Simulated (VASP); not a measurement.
# GaWSe2N (an interface model) in VASP: single point with r2SCAN+rVV10

Aim: the single point of GaWSe2N (an interface model) with r2SCAN+rVV10.

Everything below comes from runs of VASP 6.6.1. Logs are shortened: lines on timing, memory, paths and dates and some standing lists are left out, and cuts for length are marked.

**1. Starting point**

The cell holds a interface, 5 atoms: a = 3.238 Å, b = 3.238 Å, c = 21.560 Å, α = 90.00°, β = 90.00°, γ = 120.00°.

The cell was built by a generator and needn't be a form met in nature.

**2. Single point, r2SCAN+rVV10**

POSCAR reads:

```
GaWSe2N
1.0
    3.2384901340      0.0000000000      0.0000000000
   -1.6192450670      2.8046147259      0.0000000000
    0.0000000000      0.0000000000     21.5600000000
Se W Ga N
2 1 1 1
Direct
    0.6666666667      0.3333333333      0.3382363170
    0.6666666667      0.3333333333      0.4947790493
    0.3333333333      0.6666666667      0.4164647225
    0.3333333333      0.6666666667      0.6658275719
    0.6666666667      0.3333333333      0.6663249924
```

INCAR.step1 reads:

```
ALGO = Normal ; DIPOL = 0.5 0.5 0.516
EDIFF = 1E-4 ; ENCUT = 520
GGA = PE ; IDIPOL = 3
ISMEAR = 0 ; LASPH = T
LCHARG = F ; LDIPOL = T
LREAL = F ; LWAVE = T
NBANDS = 30 ; NELM = 100
PREC = Accurate ; SIGMA = 0.04
```

INCAR.step2 reads:

```
ALGO = Normal ; BPARAM = 11.95
CPARAM = 0.0093 ; DIPOL = 0.5 0.5 0.516
EDIFF = 1E-6 ; ENCUT = 520
IDIPOL = 3 ; ISIF = 2
ISMEAR = 0 ; ISTART = 1
IVDW_NL = 2 ; LASPH = T
LCHARG = F ; LDIPOL = T
LMIXTAU = T ; LREAL = F
LUSE_VDW = T ; LWAVE = F
METAGGA = R2SCAN ; NBANDS = 30
NELM = 100 ; PREC = Accurate
SIGMA = 0.04
```

KPOINTS reads:

```
k-points
0
Gamma
  12 12 1
```

Potentials or basis: VASP PAW PBE potentials, release 64 (Se, W_sv, Ga_d, N).

On the command line:

```console
$ cat potpaw_PBE.64/Se/POTCAR potpaw_PBE.64/W_sv/POTCAR potpaw_PBE.64/Ga_d/POTCAR potpaw_PBE.64/N/POTCAR > POTCAR
$ cp INCAR.step1 INCAR
$ mpirun -np 1 vasp_std > vasp.out
$ cp INCAR.step2 INCAR
$ mpirun -np 1 vasp_std > vasp.out
```

OUTCAR:

```text
BPARAM = 11.95
   EDIFF = 1E-6
   ENCUT = 520
   ISIF = 2
   ISMEAR = 0
   ISTART = 1
   IVDW_NL = 2
   LASPH = T
   LREAL = F
   METAGGA = R2SCAN
   NELM = 100
   PREC = Accurate

 ion  position               nearest neighbor table
   1  0.667  0.333  0.338-   3 2.52   3 2.52   3 2.52
   2  0.667  0.333  0.495-   3 2.52   3 2.52   3 2.52
   3  0.333  0.667  0.416-   1 2.52   1 2.52   1 2.52   2 2.52   2 2.52   2 2.52
   4  0.333  0.667  0.666-   5 1.87   5 1.87   5 1.87
   5  0.667  0.333  0.666-   4 1.87   4 1.87   4 1.87

  LATTYP: Found a hexagonal cell.
 ALAT       =     3.2384901340
 C/A-ratio  =     6.6574234004

  Lattice vectors:

 A1 = (   3.2384901340,   0.0000000000,   0.0000000000)
 A2 = (  -1.6192450670,   2.8046147259,   0.0000000000)
 A3 = (   0.0000000000,   0.0000000000,  21.5600000000)

Analysis of symmetry for initial positions (statically):
=====================================================================
 Subroutine PRICEL returns:
 Original cell was already a primitive cell.

 Routine SETGRP: Setting up the symmetry group for a
 hexagonal supercell.

 Subroutine GETGRP returns: Found  6 space group operations
 (whereof  6 operations were pure point group operations)
 out of a pool of 24 trial point group operations.

The static configuration has the point symmetry C_3v.

Analysis of symmetry for dynamics (positions and initial velocities):
=====================================================================
 Subroutine PRICEL returns:
 Original cell was already a primitive cell.

 Routine SETGRP: Setting up the symmetry group for a
 hexagonal supercell.

 Subroutine GETGRP returns: Found  6 space group operations
 (whereof  6 operations were pure point group operations)
 out of a pool of 24 trial point group operations.

The dynamic configuration has the point symmetry C_3v.

 Subroutine INISYM returns: Found  6 space group operations
 (whereof  6 operations are pure point group operations),
 and found     1 'primitive' translations

----------------------------------------------------------------------------------------

                                     Primitive cell

  volume of cell :     195.8234

  direct lattice vectors                    reciprocal lattice vectors
     3.238490134  0.000000000  0.000000000     0.308785872  0.178277606  0.000000000
    -1.619245067  2.804614726  0.000000000     0.000000000  0.356555213  0.000000000
     0.000000000  0.000000000 21.560000000     0.000000000  0.000000000  0.046382189

  length of vectors
     3.238490134  3.238490134 21.560000000     0.356555213  0.356555213  0.046382189

  position of ions in fractional coordinates (direct lattice)
     0.666666667  0.333333333  0.338236317
     0.666666667  0.333333333  0.494779049
     0.333333333  0.666666667  0.416464723
     0.333333333  0.666666667  0.665827572
     0.666666667  0.333333333  0.666324992

  ion indices of the primitive-cell ions
   primitive index   ion index
                 1           1
                 2           2
                 3           3
                 4           4
                 5           5

----------------------------------------------------------------------------------------

 KPOINTS: k-points

Automatic generation of k-mesh.
 Grid dimensions read from file:
 generate k-points for:   12   12    1

 Generating k-lattice:

  Cartesian coordinates                     Fractional coordinates (reciprocal lattice)
     0.025732156  0.014856467  0.000000000     0.083333333  0.000000000  0.000000000
     0.000000000  0.029712934  0.000000000     0.000000000  0.083333333  0.000000000
     0.000000000  0.000000000  0.046382189     0.000000000  0.000000000  1.000000000

  Length of vectors
     0.029712934  0.029712934  0.046382189

  Shift w.r.t. Gamma in fractional coordinates (k-lattice)
     0.000000000  0.000000000  0.000000000

 Subroutine IBZKPT returns following result:
 ===========================================

 Found     19 irreducible k-points:

 Following reciprocal coordinates:
            Coordinates               Weight
  0.000000  0.000000  0.000000      1.000000
  0.083333 -0.000000  0.000000      6.000000
  0.166667  0.000000  0.000000      6.000000
  0.250000 -0.000000  0.000000      6.000000
  0.333333 -0.000000  0.000000      6.000000
  0.416667 -0.000000  0.000000      6.000000
[... 11 lines left out ...]
  0.333333  0.250000  0.000000     12.000000
  0.333333  0.333333  0.000000      2.000000
   k-points           NKPTS =     19   k-points in BZ     NKDIM =     19   number of bands    NBANDS=     30
   number of dos      NEDOS =    301   number of ions     NIONS =      5
   total plane-waves  NPLWV =  92160
   dimension x,y,z NGX =    24 NGY =   24 NGZ =  160
   dimension x,y,z NGXF=    48 NGYF=   48 NGZF=  320
   ions per type =               2   1   1   1
   NGX,Y,Z   is equivalent  to a cutoff of  12.32, 12.32, 12.34 a.u.
   NGXF,Y,Z  is equivalent  to a cutoff of  24.64, 24.64, 24.67 a.u.
 SYSTEM =  unknown system
   PREC   = accura    normal or accurate (medium, high low for compatibility)
   ISTART =      1    job   : 0-new  1-cont  2-samecut
   ICHARG =      0    charge: 1-file 2-atom 10-const
   ISPIN  =      1    spin polarized calculation?
   LNONCOLLINEAR =      F non collinear calculations
   LSORBIT =      F    spin-orbit coupling
   LASPH  =      T    aspherical Exc in radial PAW
   ENCUT  =  520.0 eV  38.22 Ry    6.18 a.u.   6.02  6.02 40.09*2*pi/ulx,y,z
   NELM   =    100;   NELMIN=  2; NELMDL=  0     # of ELM steps
   EDIFF  = 0.1E-05   stopping-criterion for ELM
   LREAL  =      F    real-space projection
   EDIFFG = 0.1E-04   stopping-criterion for IOM
   NSW    =      0    number of steps for IOM
   IBRION =     -1    ionic relax: 0-MD 1-quasi-New 2-CG
   NFREE  =      0    steps in history (QN), initial steepest desc. (CG)
   ISIF   =      2    stress and relaxation
   ISYM   =      2    0-nonsym 1-usesym 2-fastsym
   POTIM  = 0.5000    time-step for ionic-motion
   TEBEG  =    0.0;   TEEND  =   0.0 temperature during run
   PSTRESS=    0.0 pullay stress
   NELECT =      44.0000    total number of electrons
   NUPDOWN=      -1.0000    fix difference up-down
   EMIN   =  10.00;   EMAX   =-10.00  energy-range for DOS
   EFERMI =   0.00;   METHOD = LEGACY
   ISMEAR =     0;   SIGMA  =   0.04  broadening in eV -4-tet -1-fermi 0-gaus
   EFERMI_NEDOS =   21; number of points for ismear=-14 and -15
   IALGO  =     38    algorithm
   IMIX   =      4    mixing-type and parameters
     AMIX     =   0.40;   BMIX     =  1.00
     AMIX_MAG =   1.60;   BMIX_MAG =  1.00
  volume/ion in A,a.u.               =      39.16       264.30
  Fermi-wavevector in a.u.,A,eV,Ry     =   0.995262  1.880773 13.477210  0.990547
  Thomas-Fermi vector in A             =   2.127270
   LORBIT       =      0    0 simple, 1 ext, 2 COOP (PROOUT), +10 PAW based schemes
   METAGGA = R2SCAN    functional components
   LHFCALC =     F    Hartree Fock is set to
   AEXX    =    0.0000 exact exchange contribution
   IVDW_NL    =     2    kernel type
   BPARAM     =11.9500
   IVDW    =     0    specifies the selected vdW correction
   LEPSILON=     F    determine dielectric tensor
   LRPA    =     F    only Hartree local field effects (RPA)
 non-spin polarized calculation
 Gauss-broadening in eV      SIGMA  =   0.04
  energy-cutoff  :      520.00
  volume of cell :      195.82
 maximum number of plane-waves:      5352
   NGX = 13   NGY = 13   NGZ = 81

 number of electron      44.0000008 magnetization

 dipolmoment           0.000000      0.000000     -0.003168 electrons x Angstroem

 Free energy of the ion-electron system (eV)
  ---------------------------------------------------
  ext. energy  EPLUGINS =         0.00000000
  ---------------------------------------------------
  free energy    TOTEN  =      -101.42970714 eV

  energy without entropy =     -101.42970714  energy(sigma->0) =     -101.42970714

 E-fermi :  -0.3487     XC(G=0):  -5.6405

 val. band max:       -0.6222062783   @ k =   0.3333   0.3333   0.0000
 cond. band min:       1.1473395398   @ k =   0.1667   0.1667   0.0000
 fundamental gap:      1.7695458182
 Fermi energy:        -0.3486990371

 k-point     1 :       0.0000    0.0000    0.0000
  band No.  band energies     occupation
      1     -76.5190      2.00000
      2     -40.1593      2.00000
      3     -39.9701      2.00000
      4     -39.9701      2.00000
      5     -16.8883      2.00000
      6     -16.2523      2.00000
[... 22 lines left out ...]
     29       4.4458      0.00000
     30       5.3275      0.00000

 k-point     2 :       0.0833   -0.0000    0.0000
  band No.  band energies     occupation
      1     -76.5180      2.00000
      2     -40.1554      2.00000
      3     -39.9903      2.00000
      4     -39.9748      2.00000
      5     -16.8361      2.00000
      6     -16.1352      2.00000
[... 22 lines left out ...]
     29       4.6561      0.00000
     30       5.6725      0.00000

 k-point     3 :       0.1667    0.0000    0.0000
  band No.  band energies     occupation
      1     -76.5152      2.00000
      2     -40.1446      2.00000
      3     -40.0451      2.00000
      4     -39.9876      2.00000
      5     -16.6968      2.00000
      6     -15.7989      2.00000
[... 22 lines left out ...]
     29       5.0566      0.00000
     30       5.9470      0.00000

 k-point     4 :       0.2500   -0.0000    0.0000
  band No.  band energies     occupation
      1     -76.5115      2.00000
      2     -40.1299      2.00000
      3     -40.1191      2.00000
      4     -40.0050      2.00000
      5     -16.5188      2.00000
      6     -15.2903      2.00000
[... 451 lines left out ...]
     29       6.3897      0.00000
     30       7.3318      0.00000

 k-point    18 :       0.3333    0.2500    0.0000
  band No.  band energies     occupation
      1     -76.5026      2.00000
      2     -40.2135      2.00000
      3     -40.1254      2.00000
      4     -40.0951      2.00000
      5     -16.1679      2.00000
      6     -14.7426      2.00000
[... 22 lines left out ...]
     29       6.4222      0.00000
     30       6.9464      0.00000

 k-point    19 :       0.3333    0.3333    0.0000
  band No.  band energies     occupation
      1     -76.5021      2.00000
      2     -40.1896      2.00000
      3     -40.1616      2.00000
      4     -40.0931      2.00000
      5     -16.1488      2.00000
      6     -14.7454      2.00000
[... 22 lines left out ...]
     29       6.1629      0.00000
     30       6.8098      0.00000

------------------------ aborting loop because EDIFF is reached ----------------------------------------

 vacuum level on the upper side and lower side of the slab       (xc-potential included)        -0.009         0.056

  FORCE on cell =-STRESS in cart. coord.  units (eV):
  Direction    XX          YY          ZZ          XY          YZ          ZX
  --------------------------------------------------------------------------------------
  -------------------------------------------------------------------------------------
  Total        0.1802557      0.1802557      0.2615820     -0.0000000      0.0000000      0.0000000
  in kB        1.4748063      1.4748063      2.1401981     -0.0000000      0.0000000      0.0000000
  external PRESSURE =       1.6966035 kB  Pullay stress =       0.0000000 kB

 VOLUME and BASIS-vectors are now :
 -----------------------------------------------------------------------------
  energy-cutoff  :      520.00
  volume of cell :      195.82
      direct lattice vectors                 reciprocal lattice vectors
     3.238490134  0.000000000  0.000000000     0.308785872  0.178277606  0.000000000
    -1.619245067  2.804614726  0.000000000     0.000000000  0.356555213  0.000000000
     0.000000000  0.000000000 21.560000000     0.000000000  0.000000000  0.046382189

 POSITION                                       TOTAL-FORCE (eV/Angst)
 -----------------------------------------------------------------------------------
      1.61925      0.93487      7.29237        -0.000000      0.000000     -0.088808
      1.61925      0.93487     10.66744        -0.000000      0.000000      0.090373
     -0.00000      1.86974      8.97898        -0.000000      0.000000     -0.000584
     -0.00000      1.86974     14.35524         0.000000     -0.000000     -0.003398
      1.61925      0.93487     14.36597        -0.000000      0.000000      0.002417
 -----------------------------------------------------------------------------------
    total drift:                                0.000020     -0.000011     -0.006938

  FREE ENERGIE OF THE ION-ELECTRON SYSTEM (eV)
  ---------------------------------------------------
  free  energy   TOTEN  =      -101.4297071355 eV

  energy  without entropy=     -101.4297071355  energy(sigma->0) =     -101.42970714

 vacuum level on the upper side and lower side of the slab         4.634         4.692
```

Run time: 8.2 min. Hardware: 1 thread of Intel Xeon Platinum 8488C (Sapphire Rapids), shared host; peak memory 0.73 GiB.

Results:

```
Free energy            : -101.4297 eV
Largest force          : 0.090 eV/Å
Band gap on the k mesh : 1.77 eV, indirect (least direct gap 1.97 eV)
```

Forces in eV/Å, atoms in the order of the input:
```
Se   0.000  0.000 -0.089
Se   0.000  0.000  0.090
W    0.000  0.000 -0.001
Ga   0.000  0.000 -0.003
N    0.000  0.000  0.002
```

Caveat: the PAW data sets were made with another functional, which shifts forces and pressure a little; spin-orbit coupling is left out, which moves the levels of the heavy elements. r2SCAN opens gaps a little over a GGA but as a rule still falls short of measured ones.
